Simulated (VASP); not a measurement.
```
CELL_PARAMETERS angstrom
      4.28935     0.00000     0.00000
     -2.14467     3.71469     0.00000
      0.00000     0.00000    36.37279
ATOMIC_POSITIONS crystal
  Cd 0.66184 0.33740 0.79921
  Cd 0.31328 0.65718 0.19955
  Cd 0.00620 0.99446 0.40230
  Cd 0.99740 0.00968 0.59873
  Cd 0.98111 0.98250 0.00055
  I  0.65645 0.32439 0.95110
  I  0.34631 0.68032 0.04819
  I  0.67606 0.34191 0.15453
  I  0.35946 0.67849 0.84543
  I  0.33490 0.68029 0.44741
  I  0.64855 0.33204 0.55347
  I  0.67004 0.33313 0.35151
  I  0.33916 0.65102 0.64619
  I  0.00785 0.00059 0.75359
  I  0.00141 0.99662 0.24823
```

These are PBE GGA, VASP's PBE PAW potentials (set 64) (plane waves; VASP) values and carry that method's errors. Numerical set-up: LREAL = Auto, 300 eV cut-off, 4×4×1 Γ-centred mesh, Gaussian smearing of 0.010 eV, potentials Cd I.

At this cut-off the stress carries a Pulay error, which pulls relaxed volumes low.

Give the stress tensor in GPa (positive for a compressed cell).

```
 1.19   0.02  -0.06
 0.02   1.11  -0.01
-0.06  -0.01   0.85
```
The pressure is its mean diagonal, 1.05 GPa.

The structure comes from a computed database's CdI2 entry; how it stands against other phases isn't given here. The cell was not relaxed at this level, atoms are displaced from their ideal sites. The k-mesh is coarse (spacing up to 0.42 per Å, 2π included), so the numbers may not be converged in it.
